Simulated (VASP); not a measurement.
# CdNH₂F: training a force field on the fly along a reaction coordinate

CdNH₂F, molecule in box, 5 atoms in the cell. PBE, machine-learned force field trained on the fly; PAW potentials N, Cd, F, H (PBE set).

## Input

INCAR.step1:
```
PREC = Normal ; ENCUT = 400
EDIFF = 1E-5 ; LREAL = F
ALGO = Fast ; NELMIN = 4
NELM = 100 ; ISYM = 0
ISMEAR = 0 ; SIGMA = 0.05
LWAVE = F ; LCHARG = F
IBRION = 0 ; ISIF = 2
TEBEG = 300 ; POTIM = 0.7
RANDOM_SEED = 463903 0 0 ; MDALGO = 1
ANDERSEN_PROB = 0.1 ; NSW = 160
INCREM = 0.0 ; ML_LMLFF = T
ML_MODE = train ; ML_CTIFOR = 1E-6
ML_WTSIF = 1E-10 ; ML_NMDINT = 1
ML_ICRITERIA = 0
```

INCAR.step2:
```
PREC = Normal ; ENCUT = 400
EDIFF = 1E-5 ; LREAL = F
ALGO = Fast ; NELMIN = 4
NELM = 100 ; ISYM = 0
ISMEAR = 0 ; SIGMA = 0.05
LWAVE = F ; LCHARG = F
IBRION = 0 ; ISIF = 2
TEBEG = 390 ; POTIM = 0.7
RANDOM_SEED = 350077 0 0 ; MDALGO = 1
ANDERSEN_PROB = 0.1 ; NSW = 4000
INCREM = -0.00036569118 ; ML_LMLFF = T
ML_MODE = train ; ML_CTIFOR = 0.02
ML_WTSIF = 1E-10 ; ML_NMDINT = 2
```

INCAR.step3, as INCAR.step2 but for:
```
- RANDOM_SEED = 350077 0 0
- INCREM = -0.00036569118
+ RANDOM_SEED = 135413 0 0
+ INCREM = 0.00036569118
```

INCAR.step4:
```
PREC = Normal ; ENCUT = 400
EDIFF = 1E-5 ; LREAL = F
ALGO = Fast ; NELMIN = 4
NELM = 100 ; ISYM = 0
ISMEAR = 0 ; SIGMA = 0.05
LWAVE = F ; LCHARG = F
ML_LMLFF = T ; ML_MODE = refit
```

INCAR.step5:
```
PREC = Normal ; ENCUT = 400
ISYM = 0 ; ISMEAR = 0
SIGMA = 0.05 ; LWAVE = F
LCHARG = F ; ML_LMLFF = T
ML_MODE = run ; NWRITE = 0
IBRION = 0 ; ISIF = 2
TEBEG = 300 ; POTIM = 0.7
RANDOM_SEED = 30653 0 0 ; MDALGO = 1
ANDERSEN_PROB = 0.014 ; NSW = 3600
ML_OUTBLOCK = 10 ; LBLUEOUT = T
INCREM = -0.00040632353
```

INCAR.step6:
```
PREC = Normal ; ENCUT = 400
ISYM = 0 ; ISMEAR = 0
SIGMA = 0.05 ; LWAVE = F
LCHARG = F ; ML_LMLFF = T
ML_MODE = run ; NWRITE = 2
IBRION = -1 ; NSW = 0
```

INCAR.step7:
```
PREC = Normal ; ENCUT = 400
EDIFF = 1E-5 ; LREAL = F
ALGO = Fast ; NELMIN = 4
NELM = 100 ; ISYM = 0
ISMEAR = 0 ; SIGMA = 0.05
LWAVE = F ; LCHARG = F
```

KPOINTS:
```
k-points
0
Gamma
  1 1 1
```

ICONST:
```
T 2 4 5 1 0
```

POSCAR.step1:
```
CdH2NF
1.0
    9.0000000000      0.0000000000      0.0000000000
    0.0000000000     10.0000000000      0.0000000000
    0.0000000000      0.0000000000      9.0000000000
N Cd F H
1 1 1 2
Direct
    0.4242555500      0.6414050000      0.4802277800
    0.5284888900      0.4751750000      0.5459722300
    0.6448777800      0.3217150000      0.6061611100
    0.3551222200      0.6220650000      0.3938388900
    0.3593111100      0.6782850000      0.5627277800
```

POSCAR.step6:
```
CdH2NF
   1.00000000000000
     9.0000000000000000    0.0000000000000000    0.0000000000000000
     0.0000000000000000   10.0000000000000000    0.0000000000000000
     0.0000000000000000    0.0000000000000000    9.0000000000000000
  N               Cd              F               H
     1     1     1     2
Direct
  0.4230718900    0.6381775700    0.4780781700
  0.5300777400    0.4771159500    0.5483977900
  0.6312671000    0.3083116400    0.5904475000
  0.3258393500    0.6560123100    0.5240869700
  0.4851370800    0.7259782500    0.4884446600
```

POSCAR.step8:
```
CdH2NF
   1.00000000000000
     9.0000000000000000    0.0000000000000000    0.0000000000000000
     0.0000000000000000   10.0000000000000000    0.0000000000000000
     0.0000000000000000    0.0000000000000000    9.0000000000000000
  N               Cd              F               H
     1     1     1     2
Direct
  0.4069470200    0.6334013300    0.5331215400
  0.5298615200    0.4759093900    0.5461717100
  0.6482202600    0.3201589300    0.5596267100
  0.3642695900    0.6698042500    0.6328600500
  0.3747010200    0.6896147100    0.4447782100
```

Commands (each step's output is kept before the next begins):
```
cat potpaw_PBE.64/N/POTCAR potpaw_PBE.64/Cd/POTCAR potpaw_PBE.64/F/POTCAR potpaw_PBE.64/H/POTCAR > POTCAR
cp INCAR.step1 INCAR
cp POSCAR.step1 POSCAR
mpirun -np 4 vasp_gam > vasp.out
cp ML_ABN ../ML_AB
cp CONTCAR POSCAR
cp ../ML_AB ML_AB
cp INCAR.step2 INCAR
mpirun -np 4 vasp_gam > vasp.out
cp ML_ABN ../ML_AB
cp CONTCAR POSCAR
cp ../ML_AB ML_AB
cp INCAR.step3 INCAR
mpirun -np 4 vasp_gam > vasp.out
cp ML_ABN ../ML_AB
cp ML_FFN ../ML_FF.bayes
cp CONTCAR POSCAR
cp ../ML_AB ML_AB
cp INCAR.step4 INCAR
mpirun -np 4 vasp_gam > vasp.out
cp ML_FFN ../ML_FF
cp ../ML_FF ML_FF
cp INCAR.step5 INCAR
mpirun -np 4 vasp_gam > vasp.out
cp XDATCAR ../XDATCAR.path
# POSCAR: frame 29 of ../XDATCAR.path
cp INCAR.step6 INCAR
cp POSCAR.step6 POSCAR
mpirun -np 4 vasp_gam > vasp.out
rm ML_AB
# POSCAR: frame 29 of ../XDATCAR.path
cp INCAR.step7 INCAR
mpirun -np 4 vasp_gam > vasp.out
# POSCAR: frame 180 of ../XDATCAR.path
cp INCAR.step6 INCAR
cp POSCAR.step8 POSCAR
mpirun -np 4 vasp_gam > vasp.out
# POSCAR: frame 180 of ../XDATCAR.path
cp INCAR.step7 INCAR
mpirun -np 4 vasp_gam > vasp.out
```

## Result

- Force error of the fit (eV/Å): 0.105
- Energy error of the fit (eV/atom): 0.0054
- Barrier of the first pass (eV): 0.15

The training runs are MD at 300 to 390 K, 5.7 ps in all.

Reaction coordinate: out-of-plane angle of N1.

Between a frame near the start and one halfway, the force field gives 0.172 eV and DFT 0.216 eV.

So the force field is off by 0.04 eV there.

ICONST:
```
T 2 4 5 1 0
```

ML_LOGFILE.step1:
```
# STATUS This line describes the overall status of each step.
# STATUS
# STATUS nstep ..... MD time step or input structure counter
# STATUS state ..... One-word description of step action
# STATUS             - "accurate"  (1) : Errors are low, force field is used
# STATUS             - "threshold" (2) : Errors exceeded threshold, structure is sampled from ab initio
# STATUS             - "learning"  (3) : Stored configurations are used for training force field
# STATUS             - "critical"  (4) : Errors are high, ab initio sampling and learning is enforced
# STATUS             - "predict"   (5) : Force field is used in prediction mode only, no error checking
# STATUS             - "predfast"  (6) : Prediction mode only, no error checking, no error estimates
# STATUS             - "interval"  (7) : Errors exceeded threshold, but too close to last sampling (ML_NMDINT)
# STATUS is ........ Integer representation of above one-word description (integer in parenthesis)
# STATUS doabin .... Perform ab initio calculation (T/F)
# STATUS iff ....... Force field available (T/F, False after startup hints to possible convergence problems)
[... 34 lines left out ...]
BEEF                  157   6.40011838E-06   4.70948083E-03   2.24168226E-03   1.00000000E-06   2.57512120E-02   1.56428396E-02
BEEF                  158   5.47016679E-06   3.50827894E-03   1.73830383E-03   1.00000000E-06   2.49000977E-02   1.48748592E-02
BEEF                  159   4.81027921E-06   2.91940666E-03   1.41042000E-03   1.00000000E-06   2.42966750E-02   1.44474130E-02
BEEF                  160   4.37571833E-06   2.78318252E-03   1.29326458E-03   1.00000000E-06   2.42152637E-02   1.44139135E-02
ERR                   157   8.66955384E-05   9.67340917E-03   2.83333100E+00
ERR                   158   8.63248952E-05   9.64399513E-03   2.83242584E+00
ERR                   159   8.45586463E-05   9.69106595E-03   2.83856505E+00
ERR                   160   8.48274809E-05   9.61173729E-03   2.83569969E+00
```

ML_LOGFILE.step2:
```
# STATUS This line describes the overall status of each step.
# STATUS
# STATUS nstep ..... MD time step or input structure counter
# STATUS state ..... One-word description of step action
# STATUS             - "accurate"  (1) : Errors are low, force field is used
# STATUS             - "threshold" (2) : Errors exceeded threshold, structure is sampled from ab initio
# STATUS             - "learning"  (3) : Stored configurations are used for training force field
# STATUS             - "critical"  (4) : Errors are high, ab initio sampling and learning is enforced
# STATUS             - "predict"   (5) : Force field is used in prediction mode only, no error checking
# STATUS             - "predfast"  (6) : Prediction mode only, no error checking, no error estimates
# STATUS             - "interval"  (7) : Errors exceeded threshold, but too close to last sampling (ML_NMDINT)
# STATUS is ........ Integer representation of above one-word description (integer in parenthesis)
# STATUS doabin .... Perform ab initio calculation (T/F)
# STATUS iff ....... Force field available (T/F, False after startup hints to possible convergence problems)
[... 34 lines left out ...]
BEEF                 3997   2.49830267E-05   6.06666492E-03   3.11998938E-03   5.59845964E-03   7.12741964E-02   3.02800445E-02
BEEF                 3998   2.63522095E-05   6.43596970E-03   3.26722405E-03   5.59845964E-03   7.24623024E-02   3.08357058E-02
BEEF                 3999   2.68655600E-05   6.54625941E-03   3.31032072E-03   5.59845964E-03   7.26712957E-02   3.09524169E-02
BEEF                 4000   2.21146366E-05   5.64663828E-03   2.84765904E-03   5.61432248E-03   6.92514110E-02   2.92938451E-02
ERR                  3943   2.44308826E-04   1.27901214E-02   2.72461053E+00
ERR                  3976   2.43213285E-04   1.29043175E-02   2.72384329E+00
ERR                  3995   2.46663172E-04   1.29499593E-02   2.72314332E+00
ERR                  4000   2.47754776E-04   1.29427430E-02   2.71630691E+00
```

ML_LOGFILE.step3:
```
# STATUS This line describes the overall status of each step.
# STATUS
# STATUS nstep ..... MD time step or input structure counter
# STATUS state ..... One-word description of step action
# STATUS             - "accurate"  (1) : Errors are low, force field is used
# STATUS             - "threshold" (2) : Errors exceeded threshold, structure is sampled from ab initio
# STATUS             - "learning"  (3) : Stored configurations are used for training force field
# STATUS             - "critical"  (4) : Errors are high, ab initio sampling and learning is enforced
# STATUS             - "predict"   (5) : Force field is used in prediction mode only, no error checking
# STATUS             - "predfast"  (6) : Prediction mode only, no error checking, no error estimates
# STATUS             - "interval"  (7) : Errors exceeded threshold, but too close to last sampling (ML_NMDINT)
# STATUS is ........ Integer representation of above one-word description (integer in parenthesis)
# STATUS doabin .... Perform ab initio calculation (T/F)
# STATUS iff ....... Force field available (T/F, False after startup hints to possible convergence problems)
[... 28 lines left out ...]
STATUS               3999  accurate  1      F      T      3999      3999
STATUS               4000  accurate  1      F      T      4000      4000
SPRSC                   0       643       643 N        109       108 Cd       130       129 F         95        94 H        184       182
BEEF                 3997   2.37472068E-05   1.19036491E-02   4.63420614E-03   2.00000000E-02   2.63678548E-02   1.74280448E-02
BEEF                 3998   2.64578534E-05   1.31382860E-02   5.14051576E-03   2.00000000E-02   2.90452504E-02   1.90152248E-02
BEEF                 3999   2.69785474E-05   1.28302826E-02   5.12608498E-03   2.00000000E-02   2.93489926E-02   1.91771350E-02
BEEF                 4000   2.59839805E-05   1.13835798E-02   4.75297412E-03   2.00000000E-02   2.76297036E-02   1.83198911E-02
ERR                     0   2.46543089E-04   1.29450331E-02   2.71570541E+00
```

ML_LOGFILE.step4:
```
# STATUS This line describes the overall status of each step.
# STATUS
# STATUS nstep ..... MD time step or input structure counter
# STATUS state ..... One-word description of step action
# STATUS             - "accurate"  (1) : Errors are low, force field is used
# STATUS             - "threshold" (2) : Errors exceeded threshold, structure is sampled from ab initio
# STATUS             - "learning"  (3) : Stored configurations are used for training force field
# STATUS             - "critical"  (4) : Errors are high, ab initio sampling and learning is enforced
# STATUS             - "predict"   (5) : Force field is used in prediction mode only, no error checking
# STATUS             - "predfast"  (6) : Prediction mode only, no error checking, no error estimates
# STATUS             - "interval"  (7) : Errors exceeded threshold, but too close to last sampling (ML_NMDINT)
# STATUS is ........ Integer representation of above one-word description (integer in parenthesis)
# STATUS doabin .... Perform ab initio calculation (T/F)
# STATUS iff ....... Force field available (T/F, False after startup hints to possible convergence problems)
[... 20 lines left out ...]
# BEEF bee_ave_stress ... Bayesian error estimate of stresses (average) (kB)
# BEEF              nstep       bee_energy    bee_max_force    bee_ave_force        threshold   bee_max_stress   bee_ave_stress
# BEEF                  2                3                4                5                6                7                8
# SPRSC This line shows the results of sparsification regarding the number
# SPRSC of reference structures and local reference configurations.
# SPRSC
STATUS                  0  learning  3      T      F         0         0
STATUS                  1  accurate  1      F      T         1         1
SPRSC                   0       643       643 N        108       108 Cd       129       129 F         94        94 H        182       182
ERR                     0   5.40203186E-03   1.05067225E-01   1.11530304E+00
```

Limits: the nuclei move classically; the refit leaves out ML_WTSIF, which the training sets, so it also fits the stress of the vacuum and its force errors grow; set it there too.

VASP 6.6.1 took 1388 s on 4 cores (Intel Xeon 6975P-C (Granite Rapids)), a shared host.
